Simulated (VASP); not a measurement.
Data:

```yaml
crystal:
  lattice:
    - [3.40520, 0.00000, 0.00000]
    - [0.00000, 3.40520, 0.00000]
    - [0.00000, 0.00000, 4.86714]
  atoms:
    - { symbol: Na, position: [0.50000, 0.50000, 0.50000] }
    - { symbol: Bi, position: [0.00000, 0.00000, 0.00000] }
```

The numbers are results of r2SCAN meta-GGA, VASP's PBE PAW potentials (set 64) (plane waves; VASP), not measurements. Settings: 400 eV cut-off, 10×10×7 Γ-centred mesh, first-order Methfessel-Paxton smearing of 0.10 eV, potentials Na_pv Bi_d.

Unless said otherwise, spin-orbit coupling is left out, though it shifts the bands of the heavy elements here.

Q: Estimate the energy per atom (σ→0), band gap (on the k-mesh) with the smallest direct gap where there is one.

A: 
| Property | Value |
|---|---|
| band gap (on the k-mesh) | none (metal, semimetal or under 0.01 eV) |
| energy per atom (σ→0) | -31.415 eV/atom |

Total energies compare only between runs with the same potentials, cut-off and functional.

The structure comes from a computed database's NaBi entry (P4/mmm); how it stands against other phases isn't given here. The cell was not relaxed at this level. The run is one of a series of settings (GGA removed, LMIXTAU = .TRUE., METAGGA = R2SCAN against the base run), some of them coarse on purpose.
